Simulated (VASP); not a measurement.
# TeAs (Fm-3m) in VASP: further runs

Runs on TeAs. Level: PBEsol. Tasks: single point, relaxation of cell and atoms.

Everything below comes from runs of VASP 6.6.1. Logs are shortened: lines on timing, memory, paths and dates and some standing lists are left out, and cuts for length are marked.

### Step 1. The cell of the first run

The structure is cubic, space group Fm-3m (No. 225). The conventional cell has a = 5.862 Å, b = 5.862 Å, c = 5.862 Å, α = 90.00°, β = 90.00°, γ = 90.00°. Within 3.9 Å of Te (site symmetry m-3m) lie 6 As at 2.93 Å. As (site symmetry m-3m) has 6 Te at 2.93 Å within 3.9 Å.

### Step 2. Single point, PBEsol

Input file INCAR:

```
  ALGO = Normal
  EDIFF = 1E-6
  ENCUT = 500
  GGA = PS
  GGA_COMPAT = F
  ISIF = 2
  ISMEAR = -1
  LASPH = T
  LCHARG = T
  LELF = T
  LREAL = F
  LVHAR = T
  LWAVE = F
  NBANDS = 12
  NELM = 120
  PREC = Accurate
  SIGMA = 0.1
```

Input file KPOINTS:

```
k-points
0
Gamma
  5 5 5
```

Input file POSCAR:

```
TeAs
1.0
    0.0000000000      2.9311454890      2.9311454890
    2.9311454890      0.0000000000      2.9311454890
    2.9311454890      2.9311454890      0.0000000000
Te As
1 1
Direct
    0.0000000000      0.0000000000      0.0000000000
    0.5000000000      0.5000000000      0.5000000000
```

Potentials or basis: VASP PAW PBE potentials, release 64 (Te, As).

Started as:

```
$ cat potpaw_PBE.64/Te/POTCAR potpaw_PBE.64/As/POTCAR > POTCAR
$ mpirun -np 1 vasp_std > vasp.out
```

OUTCAR:

```text
EDIFF = 1E-6
   ENCUT = 500
   GGA = PS
   ISIF = 2
   ISMEAR = -1
   LASPH = T
   LREAL = F
   NELM = 120
   PREC = Accurate

 ion  position               nearest neighbor table
   1  0.000  0.000  0.000-   2 2.93   2 2.93   2 2.93   2 2.93   2 2.93   2 2.93
   2  0.500  0.500  0.500-   1 2.93   1 2.93   1 2.93   1 2.93   1 2.93   1 2.93

  LATTYP: Found a face centered cubic cell.
 ALAT       =     5.8622909780

  Lattice vectors:

 A1 = (   0.0000000000,   2.9311454890,   2.9311454890)
 A2 = (   2.9311454890,   0.0000000000,   2.9311454890)
 A3 = (   2.9311454890,   2.9311454890,   0.0000000000)

Analysis of symmetry for initial positions (statically):
=====================================================================
 Subroutine PRICEL returns:
 Original cell was already a primitive cell.

 Routine SETGRP: Setting up the symmetry group for a
 face centered cubic supercell.

 Subroutine GETGRP returns: Found 48 space group operations
 (whereof 48 operations were pure point group operations)
 out of a pool of 48 trial point group operations.

The static configuration has the point symmetry O_h .

Analysis of symmetry for dynamics (positions and initial velocities):
=====================================================================
 Subroutine PRICEL returns:
 Original cell was already a primitive cell.

 Routine SETGRP: Setting up the symmetry group for a
 face centered cubic supercell.

 Subroutine GETGRP returns: Found 48 space group operations
 (whereof 48 operations were pure point group operations)
 out of a pool of 48 trial point group operations.

The dynamic configuration has the point symmetry O_h .

 Subroutine INISYM returns: Found 48 space group operations
 (whereof 48 operations are pure point group operations),
 and found     1 'primitive' translations

----------------------------------------------------------------------------------------

                                     Primitive cell

  volume of cell :      50.3665

  direct lattice vectors                    reciprocal lattice vectors
     0.000000000  2.931145489  2.931145489    -0.170581775  0.170581775  0.170581775
     2.931145489  0.000000000  2.931145489     0.170581775 -0.170581775  0.170581775
     2.931145489  2.931145489  0.000000000     0.170581775  0.170581775 -0.170581775

  length of vectors
     4.145265704  4.145265704  4.145265704     0.295456301  0.295456301  0.295456301

  position of ions in fractional coordinates (direct lattice)
     0.000000000  0.000000000  0.000000000
     0.500000000  0.500000000  0.500000000

  ion indices of the primitive-cell ions
   primitive index   ion index
                 1           1
                 2           2

----------------------------------------------------------------------------------------

 KPOINTS: k-points

Automatic generation of k-mesh.
 Grid dimensions read from file:
 generate k-points for:    5    5    5

 Generating k-lattice:

  Cartesian coordinates                     Fractional coordinates (reciprocal lattice)
    -0.034116355  0.034116355  0.034116355     0.200000000  0.000000000  0.000000000
     0.034116355 -0.034116355  0.034116355     0.000000000  0.200000000  0.000000000
     0.034116355  0.034116355 -0.034116355     0.000000000  0.000000000  0.200000000

  Length of vectors
     0.059091260  0.059091260  0.059091260

  Shift w.r.t. Gamma in fractional coordinates (k-lattice)
     0.000000000  0.000000000  0.000000000

 Subroutine IBZKPT returns following result:
 ===========================================

 Found     10 irreducible k-points:

 Following reciprocal coordinates:
            Coordinates               Weight
  0.000000  0.000000  0.000000      1.000000
  0.200000  0.000000  0.000000      8.000000
  0.400000  0.000000  0.000000      8.000000
  0.200000  0.200000  0.000000      6.000000
  0.400000  0.200000  0.000000     24.000000
 -0.400000  0.200000  0.000000     24.000000
 -0.200000  0.200000  0.000000     12.000000
  0.400000  0.400000  0.000000      6.000000
 -0.400000  0.400000  0.000000     12.000000
 -0.400000  0.400000  0.200000     24.000000
   k-points           NKPTS =     10   k-points in BZ     NKDIM =     10   number of bands    NBANDS=     12
   number of dos      NEDOS =    301   number of ions     NIONS =      2
   total plane-waves  NPLWV =  27000
   dimension x,y,z NGX =    30 NGY =   30 NGZ =   30
   dimension x,y,z NGXF=    60 NGYF=   60 NGZF=   60
   ions per type =               1   1
   NGX,Y,Z   is equivalent  to a cutoff of  12.03, 12.03, 12.03 a.u.
   NGXF,Y,Z  is equivalent  to a cutoff of  24.06, 24.06, 24.06 a.u.
 SYSTEM =  unknown system
   PREC   = accura    normal or accurate (medium, high low for compatibility)
   ISTART =      0    job   : 0-new  1-cont  2-samecut
   ICHARG =      2    charge: 1-file 2-atom 10-const
   ISPIN  =      1    spin polarized calculation?
   LNONCOLLINEAR =      F non collinear calculations
   LSORBIT =      F    spin-orbit coupling
   LASPH  =      T    aspherical Exc in radial PAW
   ENCUT  =  500.0 eV  36.75 Ry    6.06 a.u.   7.56  7.56  7.56*2*pi/ulx,y,z
   NELM   =    120;   NELMIN=  2; NELMDL= -5     # of ELM steps
   EDIFF  = 0.1E-05   stopping-criterion for ELM
   LREAL  =      F    real-space projection
   EDIFFG = 0.1E-04   stopping-criterion for IOM
   NSW    =      0    number of steps for IOM
   IBRION =     -1    ionic relax: 0-MD 1-quasi-New 2-CG
   NFREE  =      0    steps in history (QN), initial steepest desc. (CG)
   ISIF   =      2    stress and relaxation
   ISYM   =      2    0-nonsym 1-usesym 2-fastsym
   POTIM  = 0.5000    time-step for ionic-motion
   TEBEG  =    0.0;   TEEND  =   0.0 temperature during run
   PSTRESS=    0.0 pullay stress
   NELECT =      11.0000    total number of electrons
   NUPDOWN=      -1.0000    fix difference up-down
   EMIN   =  10.00;   EMAX   =-10.00  energy-range for DOS
   EFERMI =   0.00;   METHOD = LEGACY
   ISMEAR =    -1;   SIGMA  =   0.10  broadening in eV -4-tet -1-fermi 0-gaus
   EFERMI_NEDOS =   21; number of points for ismear=-14 and -15
   IALGO  =     38    algorithm
   IMIX   =      4    mixing-type and parameters
     AMIX     =   0.40;   BMIX     =  1.00
     AMIX_MAG =   1.60;   BMIX_MAG =  1.00
  volume/ion in A,a.u.               =      25.18       169.95
  Fermi-wavevector in a.u.,A,eV,Ry     =   0.985882  1.863047 13.224369  0.971964
  Thomas-Fermi vector in A             =   2.117222
   LORBIT       =      0    0 simple, 1 ext, 2 COOP (PROOUT), +10 PAW based schemes
   GGA     = PS    functional components
   LHFCALC =     F    Hartree Fock is set to
   AEXX    =    0.0000 exact exchange contribution
   IVDW    =     0    specifies the selected vdW correction
   LEPSILON=     F    determine dielectric tensor
   LRPA    =     F    only Hartree local field effects (RPA)
 non-spin polarized calculation
  energy-cutoff  :      500.00
  volume of cell :       50.37
 maximum number of plane-waves:      1296
 NGX is ok and might be reduce to    30
   NGX = 15   NGY = 15   NGZ = 15

 number of electron      11.0000000 magnetization

 Free energy of the ion-electron system (eV)
  ---------------------------------------------------
  ext. energy  EPLUGINS =         0.00000000
  ---------------------------------------------------
  free energy    TOTEN  =        -8.50425215 eV

  energy without entropy =       -8.45821043  energy(sigma->0) =       -8.48123129

 E-fermi :   6.7838     XC(G=0): -10.0808

 val. band max:        6.5026432015   @ k =   0.4000   0.0000   0.0000
 cond. band min:       6.7937051286   @ k =  -0.4000   0.4000   0.2000
 fundamental gap:      0.2910619271
 Fermi energy:         6.7837708303

 k-point     1 :       0.0000    0.0000    0.0000
  band No.  band energies     occupation
      1      -7.7894      2.00000
      2      -0.1211      2.00000
      3       4.0698      2.00000
      4       4.0698      2.00000
      5       4.0698      2.00000
      6       9.1383      0.00000
      7       9.1383      0.00000
      8       9.1383      0.00000
      9      11.5660      0.00000
     10      11.5660      0.00000
     11      11.5660      0.00000
     12      13.7158      0.00000

 k-point     2 :       0.2000    0.0000    0.0000
  band No.  band energies     occupation
      1      -7.3357      2.00000
      2      -1.5065      2.00000
      3       4.1762      2.00000
      4       4.1762      2.00000
      5       4.6454      2.00000
      6       7.7165      0.00018
      7       7.7165      0.00018
      8       7.9817      0.00001
      9      11.6759      0.00000
     10      12.4611      0.00000
     11      12.4611      0.00000
     12      15.9511      0.00000

 k-point     3 :       0.4000    0.0000    0.0000
  band No.  band energies     occupation
      1      -6.0240      2.00000
      2      -3.8794      2.00000
      3       4.6620      2.00000
      4       4.6620      2.00000
      5       5.2649      2.00000
      6       5.9180      1.99965
      7       5.9180      1.99965
      8       6.5026      1.88656
      9      13.7219      0.00000
     10      14.9301      0.00000
     11      14.9301      0.00000
     12      17.0328      0.00000
[... 76 lines left out ...]
 k-point     9 :      -0.4000    0.4000    0.0000
  band No.  band energies     occupation
      1      -5.1033      2.00000
      2      -3.5928      2.00000
      3       0.2786      2.00000
      4       2.4893      2.00000
      5       2.6644      2.00000
      6       9.5145      0.00000
      7       9.8555      0.00000
      8       9.9620      0.00000
      9      12.2908      0.00000
     10      15.5428      0.00000
     11      16.5799      0.00000
     12      17.9361      0.00000

 k-point    10 :      -0.4000    0.4000    0.2000
  band No.  band energies     occupation
      1      -5.2033      2.00000
      2      -3.8195      2.00000
      3       1.2955      2.00000
      4       1.3139      2.00000
      5       4.8301      2.00000
      6       6.7937      0.95037
      7      10.6799      0.00000
      8      11.0087      0.00000
      9      11.3130      0.00000
     10      13.7524      0.00000
     11      16.9018      0.00000
     12      17.2330      0.00000

------------------------ aborting loop because EDIFF is reached ----------------------------------------

  FORCE on cell =-STRESS in cart. coord.  units (eV):
  Direction    XX          YY          ZZ          XY          YZ          ZX
  --------------------------------------------------------------------------------------
  -------------------------------------------------------------------------------------
  Total        0.0293218      0.0293218      0.0293218      0.0000000      0.0000000      0.0000000
  in kB        0.9327379      0.9327379      0.9327379      0.0000000      0.0000000      0.0000000
  external PRESSURE =       0.9327379 kB  Pullay stress =       0.0000000 kB

 VOLUME and BASIS-vectors are now :
 -----------------------------------------------------------------------------
  energy-cutoff  :      500.00
  volume of cell :       50.37
      direct lattice vectors                 reciprocal lattice vectors
     0.000000000  2.931145489  2.931145489    -0.170581775  0.170581775  0.170581775
     2.931145489  0.000000000  2.931145489     0.170581775 -0.170581775  0.170581775
     2.931145489  2.931145489  0.000000000     0.170581775  0.170581775 -0.170581775

 POSITION                                       TOTAL-FORCE (eV/Angst)
 -----------------------------------------------------------------------------------
      0.00000      0.00000      0.00000         0.000000      0.000000      0.000000
      2.93115      2.93115      2.93115        -0.000000     -0.000000     -0.000000
 -----------------------------------------------------------------------------------
    total drift:                               -0.000000      0.000000      0.000000

  FREE ENERGIE OF THE ION-ELECTRON SYSTEM (eV)
  ---------------------------------------------------
  free  energy   TOTEN  =        -8.5042521539 eV

  energy  without entropy=       -8.4582104265  energy(sigma->0) =       -8.48123129
```

Wall time 11 s (1 thread of Intel Xeon 6975P-C, shared host); peak memory 0.16 GiB.

Results:

```yaml
Free_energy: -8.5043 eV
Pressure: 0.1 GPa
```

Levels at points of the mesh, in eV from the Fermi level:
| k point | band 2 | band 3 | band 4 | band 5 | band 6 | band 7 | band 8 | band 9 |
| --- | --- | --- | --- | --- | --- | --- | --- | --- |
| (0.00, 0.00, 0.00) | -6.90 | -2.71 | -2.71 | -2.71 | 2.35 | 2.35 | 2.35 | 4.78 |

Caveat: the k points lie up to 0.37 Å⁻¹ apart; the PAW data sets were made with another functional, which shifts forces and pressure a little; spin-orbit coupling is left out, which moves the levels of the heavy elements.

### Step 3. Single point, PBEsol

Input file INCAR:

```
PREC = Accurate ; ENCUT = 500
EDIFF = 1E-6 ; ISMEAR = -1
SIGMA = 0.01 ; LREAL = F
LASPH = T ; NELM = 120
ALGO = Normal ; ISIF = 2
LWAVE = F ; LCHARG = T
GGA = PS ; LELF = T
LVHAR = T ; NBANDS = 12
GGA_COMPAT = F
```

Input file KPOINTS:

```
Automatic mesh
0
Gamma
  5 5 5
```

Input file POSCAR:

```
TeAs
1.0
    0.0000000000      2.9296345508      2.9296345508
    2.9296345508      0.0000000000      2.9296345508
    2.9296345508      2.9296345508      0.0000000000
Te As
1 1
Direct
    0.0000000000      0.0000000000      0.0000000000
    0.5000000000      0.5000000000      0.5000000000
```

Potentials or basis: VASP PAW PBE potentials, release 64 (Te, As).

Started as:

```
$ cat potpaw_PBE.64/Te/POTCAR potpaw_PBE.64/As/POTCAR > POTCAR
$ mpirun -np 1 vasp_std > vasp.out
```

It took 8.9 s on 1 thread of Intel Xeon 6975P-C, shared host; peak memory 0.16 GiB.

It converged, with:

- Free energy: -8.4718 eV
- Pressure: 0.1 GPa

Levels at points of the mesh, in eV from the Fermi level:
| k point | band 2 | band 3 | band 4 | band 5 | band 6 | band 7 | band 8 | band 9 |
| --- | --- | --- | --- | --- | --- | --- | --- | --- |
| (0.00, 0.00, 0.00) | -6.91 | -2.73 | -2.73 | -2.73 | 2.34 | 2.34 | 2.34 | 4.77 |

Caveat: the k points lie up to 0.37 Å⁻¹ apart; the PAW data sets were made with another functional, which shifts forces and pressure a little; spin-orbit coupling is left out, which moves the levels of the heavy elements.

### Step 4. Single point, PBEsol

Input file INCAR:

```
SYSTEM = TeAs
PREC = Accurate
ENCUT = 500
EDIFF = 1E-6
ISMEAR = -1
SIGMA = 0.1
LREAL = .False.
LASPH = .True.
NELM = 120
ALGO = Normal
ISIF = 2
LWAVE = .False.
LCHARG = .False.
GGA = PS
NBANDS = 12
GGA_COMPAT = .False.
```

Input file KPOINTS:

```
Automatic mesh
0
Gamma
  5 5 5
  0 0 0
```

Input file POSCAR:

```
TeAs
1.0
    0.0000000000      2.9311460057      2.9311460057
    2.9311460057      0.0000000000      2.9311460057
    2.9311460057      2.9311460057      0.0000000000
Te As
1 1
Direct
    0.0000000000      0.0000000000      0.0000000000
    0.5000000000      0.5000000000      0.5000000000
```

Started as:

```
$ cat potpaw_PBE.64/Te/POTCAR potpaw_PBE.64/As/POTCAR > POTCAR
$ mpirun -np 1 vasp_std > vasp.out
```

It took 8.5 s on 1 thread of Intel Xeon 6975P-C, shared host; peak memory 0.16 GiB.

It converged, with:

| Quantity | Value |
| --- | --- |
| Free energy | -8.5043 eV |
| Pressure | 0.1 GPa |

Levels at points of the mesh, in eV from the Fermi level:
| k point | band 3 | band 4 | band 5 | band 6 | band 7 | band 8 |
| --- | --- | --- | --- | --- | --- | --- |
| (0.00, 0.00, 0.00) | -2.71 | -2.71 | -2.71 | 2.35 | 2.35 | 2.35 |

Caveat: the k points lie up to 0.37 Å⁻¹ apart; the PAW data sets were made with another functional, which shifts forces and pressure a little; spin-orbit coupling is left out, which moves the levels of the heavy elements.

[end of part 1 of 2]
